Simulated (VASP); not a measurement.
OSZICAR of a VASP run on Co (hcp):

**OSZICAR**
```
       N       E                     dE             d eps       ncg     rms          rms(c)
DAV:   1     0.299566633930E+02    0.29957E+02   -0.46364E+03 35616   0.654E+02
DAV:   2    -0.155519847674E+02   -0.45509E+02   -0.41943E+02 34978   0.150E+02
DAV:   3    -0.160574110881E+02   -0.50543E+00   -0.50340E+00 41824   0.192E+01
DAV:   4    -0.160602021165E+02   -0.27910E-02   -0.27909E-02 38079   0.128E+00
DAV:   5    -0.160602475170E+02   -0.45401E-04   -0.45400E-04 41565   0.162E-01    0.170E+01
DAV:   6    -0.134921478675E+02    0.25681E+01   -0.16919E+01 35342   0.575E+01    0.461E+00
DAV:   7    -0.130879733999E+02    0.40417E+00   -0.16232E+00 35391   0.174E+01    0.268E+00
DAV:   8    -0.130828103589E+02    0.51630E-02   -0.14612E-02 42373   0.107E+00    0.127E+00
DAV:   9    -0.130750544156E+02    0.77559E-02   -0.31304E-03 42562   0.704E-01    0.463E-01
DAV:  10    -0.130751152824E+02   -0.60867E-04   -0.40310E-04 39837   0.227E-01    0.240E-01
DAV:  11    -0.130750018915E+02    0.11339E-03   -0.13346E-04 43240   0.134E-01    0.168E-02
DAV:  12    -0.130750044146E+02   -0.25231E-05   -0.59988E-06 35746   0.213E-02    0.836E-03
DAV:  13    -0.130750061562E+02   -0.17416E-05   -0.59645E-07 20352   0.799E-03    0.609E-03
DAV:  14    -0.130750054175E+02    0.73874E-06   -0.17716E-07 17727   0.418E-03
   1 F= -.13075005E+02 E0= -.13075165E+02  d E =0.479782E-03  mag=     3.2992
```

Task: Which electronic solver shows in the log?

Result: It is blocked Davidson (ALGO = Normal, or the opening steps of other solvers). The INCAR had ALGO = Normal.

Task: How was spin treated?

Result: Collinear spin (ISPIN = 2): the summary line carries one mag value, 3.30 μB in the cell.

Task: Can the final energy be trusted as converged?

Result: Only as far as self-consistency goes. The cutoff of 200 eV is too low for Co (the base run has 400 eV), so the energy is not converged with the basis, which the log can't show. The run met its electronic threshold, with EDIFF = 1E-6, NELM = 100 (PBE GGA, plane waves, VASP's PBE PAW potentials (set 64)).

The compound is Co in the hcp structure. The cell is strained, so that it is no longer exactly hexagonal (γ = 118.7°), and was not relaxed at this level. Atoms are displaced from their ideal sites. The run is one of a series of settings (ENCUT = 200 against the base run), some of them coarse on purpose.
